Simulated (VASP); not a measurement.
A cell of VN (rock salt) near equilibrium:

```yaml
crystal:
  lattice:
    - [0.00000, 2.06004, 2.06004]
    - [2.06004, 0.00000, 2.06004]
    - [2.06004, 2.06004, 0.00000]
  atoms:
    - { symbol: V, position: [0.00000, 0.00000, 0.00000] }
    - { symbol: N, position: [0.50000, 0.50000, 0.50000] }
```

Method: PBE GGA, VASP's PBE PAW potentials (set 64) (plane waves; VASP 6.6.1).

| run | ΔE (meV/atom) | σxx | σyy | σzz | largest shear component, with its sign (GPa) |
|---|---|---|---|---|---|
| as it is | 0.0 | -0.17 | -0.17 | -0.17 | 0.00 |
| after one change | 8.2 | 9.95 | 9.95 | 9.95 | 0.00 |
Stress is in GPa, positive when the cell is compressed.

Question: Name the change that produced these shifts.
A) isotropic strain of -1.5 %
B) isotropic strain of -1.0 %
C) biaxial strain of +4.0 % in the xy plane
D) uniaxial strain of -4.0 % along z

Answer: B, isotropic strain of -1.0 %

The compound is VN in the rock salt structure, which distorts at low temperature. The run is not spin-polarised, so no magnetic state was tried. VASP warned that the highest band is occupied, so more bands are needed.
